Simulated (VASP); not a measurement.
A 63-atom supercell of MgO (rock salt) holds Mg vacancy in charge state +0. It is relaxed twice, once without spin polarisation (moment 0) and once spin-polarised with the total moment held at 2 μB. Computed with PBE GGA, VASP's PBE PAW potentials (set 64) (plane waves; VASP). Numerical set-up: PREC = Normal, LREAL = Auto, ISYM = 0, EDIFF = 1E-5, 400 eV cut-off, 1×1×1 Γ-centred mesh, Gaussian smearing of 0.050 eV, potentials Mg O.

The supercell is sampled at Γ alone, which is coarse: total energies, pressure and levels can be off, energies of defects by several tenths of an eV.

Which spin state lies lower, and by how much?

The state with 2 μB lies lower, by 0.04 eV. That is within the error of the method, and no larger than the smearing's entropy terms (0.08 eV without spin polarisation, 0.04 eV at 2 μB). An open-shell singlet, with opposite spins on different oxygen atoms, was not tried, so the order of singlet and triplet stays open.

The cell is a supercell with a defect, built from MgO (rock salt).
